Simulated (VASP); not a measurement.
All values below come from PBE GGA, VASP's PBE PAW potentials (set 64) (plane waves; VASP 6.6.1).

A VASP calculation is set up with these files.

File KPOINTS:
```
Automatic
0
Gamma
 14 14 14
0 0 0
```

File POSCAR:
```
Al
1
    0.0000000000     2.0310805356     2.0310805356
    2.0310805356    -0.0000000000     2.0310805356
    2.0310805356     2.0310805356    -0.0000000000
Al
1
Direct
  0.0000000000   0.0000000000   0.0000000000
```

### INCAR
```
ALGO = Normal
EDIFF = 1E-8
EDIFFG = -0.001
ENCUT = 400
GGA = PE
IBRION = 1
ISIF = 2
ISMEAR = 1
LASPH = T
LCHARG = F
LREAL = F
LWAVE = F
NELM = 100
NSW = 30
PREC = Accurate
SIGMA = 0.1
SYSTEM = Al
```

POTCAR, in this order: Al (PBE.64 set). Program: vasp_std.

The run wrote:

OSZICAR:
```
       N       E                     dE             d eps       ncg     rms          rms(c)
DAV:   1    -0.201515007593E+01   -0.20152E+01   -0.69168E+02  1175   0.244E+02
DAV:   2    -0.374539508330E+01   -0.17302E+01   -0.16379E+01  1365   0.265E+01
DAV:   3    -0.375893252134E+01   -0.13537E-01   -0.13531E-01  1375   0.281E+00
DAV:   4    -0.375896554586E+01   -0.33025E-04   -0.33024E-04  1415   0.135E-01
DAV:   5    -0.375896571031E+01   -0.16445E-06   -0.16490E-06  1415   0.738E-03    0.128E+00
DAV:   6    -0.374585110691E+01    0.13115E-01   -0.17877E-03  1230   0.314E-01    0.746E-01
DAV:   7    -0.373627016705E+01    0.95809E-02   -0.53579E-03  1255   0.507E-01    0.145E-01
DAV:   8    -0.373626596697E+01    0.42001E-05   -0.25739E-05  1275   0.537E-02    0.685E-03
DAV:   9    -0.373626447539E+01    0.14916E-05   -0.10959E-06  1350   0.709E-03    0.127E-03
DAV:  10    -0.373626410206E+01    0.37333E-06   -0.54851E-09  1360   0.771E-04    0.801E-04
DAV:  11    -0.373626401945E+01    0.82614E-07   -0.26490E-10   830   0.163E-04    0.589E-05
DAV:  12    -0.373626402596E+01   -0.65056E-08   -0.23837E-11   660   0.373E-05
   1 F= -.37362640E+01 E0= -.37363715E+01  d E =-.373626E+01
```

### OUTCAR
```
------------------------ aborting loop because EDIFF is reached ----------------------------------------
  FORCE on cell =-STRESS in cart. coord.  units (eV):
  Direction    XX          YY          ZZ          XY          YZ          ZX
  --------------------------------------------------------------------------------------
  Total       -0.1585037     -0.1585037     -0.1585037     -0.0000000     -0.0000000     -0.0000000
  in kB      -15.1543960    -15.1543960    -15.1543960     -0.0000000     -0.0000000     -0.0000000
  external PRESSURE =     -15.1543960 kB  Pullay stress =       0.0000000 kB
  volume of cell :       16.76
      direct lattice vectors                 reciprocal lattice vectors
     0.000000000  2.031080536  2.031080536    -0.246174384  0.246174384  0.246174384
     2.031080536  0.000000000  2.031080536     0.246174384 -0.246174384  0.246174384
     2.031080536  2.031080536  0.000000000     0.246174384  0.246174384 -0.246174384
 POSITION                                       TOTAL-FORCE (eV/Angst)
 -----------------------------------------------------------------------------------
      0.00000      0.00000      0.00000         0.000000     -0.000000      0.000000
 -----------------------------------------------------------------------------------
    total drift:                               -0.000000     -0.000000     -0.000000
  FREE ENERGIE OF THE ION-ELECTRON SYSTEM (eV)
  ---------------------------------------------------
  free  energy   TOTEN  =        -3.7362640260 eV

  energy  without entropy=       -3.7365864572  energy(sigma->0) =       -3.73637150

 reached required accuracy - stopping structural energy minimisation
```
(Selected blocks of OUTCAR.)

The compound is Al in the fcc structure. This cell is one point of a volume scan, at 1.02 of the reference volume. The start is the result of an earlier pass.
